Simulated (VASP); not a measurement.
Computed with PBE GGA, VASP's PBE PAW potentials (set 64) (plane waves; VASP 6.6.1).

VASP input:

### KPOINTS
```
Automatic mesh
0
Gamma
1 1 1
0 0 0
```

### POSCAR
```
Ga36N35
1.0
  4.8683178927  -8.4321738171   0.0000000000
  4.8683178927   8.4321738171   0.0000000000
  0.0000000000   0.0000000000  10.5562839806
Ga N
36 35
direct
  0.2222220000   0.1111110000   0.2500000000
  0.1111110000   0.2222220000   0.0000000000
  0.2222220000   0.1111110000   0.7500000000
  0.1111110000   0.2222220000   0.5000000000
  0.2222220000   0.4444440000   0.2500000000
  0.1111110000   0.5555560000   0.0000000000
  0.2222220000   0.4444440000   0.7500000000
  0.1111110000   0.5555560000   0.5000000000
  0.2222220000   0.7777780000   0.2500000000
  0.1111110000   0.8888890000   0.0000000000
  0.2222220000   0.7777780000   0.7500000000
  0.1111110000   0.8888890000   0.5000000000
  0.5555560000   0.1111110000   0.2500000000
  0.4444440000   0.2222220000   0.0000000000
  0.5555560000   0.1111110000   0.7500000000
  0.4421790000   0.2200230000   0.4968720000
  0.5545870000   0.4384080000   0.2463480000
  0.4444440000   0.5555560000   0.0000000000
  0.5555560000   0.4444440000   0.7500000000
  0.4395550000   0.5501220000   0.5034650000
  0.5555560000   0.7777780000   0.2500000000
  0.4444440000   0.8888890000   0.0000000000
  0.5555560000   0.7777780000   0.7500000000
  0.4444440000   0.8888890000   0.5000000000
  0.8888890000   0.1111110000   0.2500000000
  0.7777780000   0.2222220000   0.0000000000
  0.8888890000   0.1111110000   0.7500000000
  0.7777780000   0.2222220000   0.5000000000
  0.8888890000   0.4444440000   0.2500000000
  0.7777780000   0.5555560000   0.0000000000
  0.8888890000   0.4444440000   0.7500000000
  0.7760360000   0.5537090000   0.5038200000
  0.8888890000   0.7777780000   0.2500000000
  0.7777780000   0.8888890000   0.0000000000
  0.8888890000   0.7777780000   0.7500000000
  0.7777780000   0.8888890000   0.5000000000
  0.2239110000   0.1170520000   0.4344490000
  0.1111110000   0.2222220000   0.1885000000
  0.2222220000   0.1111110000   0.9385000000
  0.1111110000   0.2222220000   0.6885000000
  0.2174900000   0.4446560000   0.4347650000
  0.1111110000   0.5555560000   0.1885000000
  0.2222220000   0.4444440000   0.9385000000
  0.1111110000   0.5555560000   0.6885000000
  0.2222220000   0.7777780000   0.4385000000
  0.1111110000   0.8888890000   0.1885000000
  0.2222220000   0.7777780000   0.9385000000
  0.1111110000   0.8888890000   0.6885000000
  0.5574610000   0.1172660000   0.4349410000
  0.4427000000   0.2158220000   0.1881800000
  0.5555560000   0.1111110000   0.9385000000
  0.4463350000   0.2261090000   0.6891220000
  0.4452980000   0.5516620000   0.1931410000
  0.5555560000   0.4444440000   0.9385000000
  0.4492170000   0.5551140000   0.6884760000
  0.5615610000   0.7803130000   0.4357970000
  0.4444440000   0.8888890000   0.1885000000
  0.5555560000   0.7777780000   0.9385000000
  0.4444440000   0.8888890000   0.6885000000
  0.8888890000   0.1111110000   0.4385000000
  0.7777780000   0.2222220000   0.1885000000
  0.8888890000   0.1111110000   0.9385000000
  0.7777780000   0.2222220000   0.6885000000
  0.8895540000   0.4395230000   0.4346840000
  0.7842390000   0.5568250000   0.1885870000
  0.8888890000   0.4444440000   0.9385000000
  0.7728730000   0.5509890000   0.6918460000
  0.8844340000   0.7747180000   0.4387610000
  0.7777780000   0.8888890000   0.1885000000
  0.8888890000   0.7777780000   0.9385000000
  0.7777780000   0.8888890000   0.6885000000
```

INCAR:
```
SYSTEM  =  Ga36N35
PREC  =  Normal; ENCUT  =  400; LREAL  =  Auto
LASPH  =  .TRUE.; ISYM  =  0; NELECT  =  284.0
EDIFF  =  1E-5; NELM  =  100; NELMIN  =  4
ALGO  =  Fast; LMAXMIX  =  4
ISMEAR  =  0; SIGMA  =  0.05
GGA  =  PE
ISPIN  =  2; MAGMOM  =  71*0.0282; NUPDOWN  =  2
IBRION  =  2; NSW  =  60; ISIF  =  2
EDIFFG  =  -0.03
LWAVE  =  .TRUE.; LCHARG  =  .FALSE.; LORBIT  =  10
```

POTCAR, in this order: Ga N (PBE.64 set). Program: vasp_gam.

The cell is charged, with a uniform compensating background. The supercell is sampled at Γ alone, which is coarse: total energies, pressure and levels can be off, energies of defects by several tenths of an eV.

Task: Predict the energy per atom (σ→0) after relaxation, with the cell moment held at 2 μB.

Result: 
```yaml
energy per atom (σ→0): -567.4 kJ/mol-atom
```

File OSZICAR:
```
...
  13 F= -.41753463E+03 E0= -.41753463E+03  d E =-.127345E-02  mag=     2.0000
       N       E                     dE             d eps       ncg     rms          rms(c)
DAV:   1    -0.417534982803E+03   -0.35388E-03   -0.19759E-01   722   0.114E+00    0.793E-02
RMM:   2    -0.417535257176E+03   -0.27437E-03   -0.33480E-03   717   0.126E-01    0.339E-02
RMM:   3    -0.417535291012E+03   -0.33836E-04   -0.56241E-04   780   0.479E-02    0.253E-02
RMM:   4    -0.417535278724E+03    0.12288E-04   -0.76634E-05   702   0.196E-02    0.112E-02
RMM:   5    -0.417535279119E+03   -0.39476E-06   -0.22930E-05   455   0.104E-02
  14 F= -.41753528E+03 E0= -.41753528E+03  d E =-.650278E-03  mag=     2.0000
```

The cell is a supercell with a defect, built from GaN (wurtzite): vac_N, charge -1. NUPDOWN holds it in a triplet, which need not be the ground state: the lowest empty spin-down level (4.51 eV) lies below the highest filled spin-up level (4.89 eV).
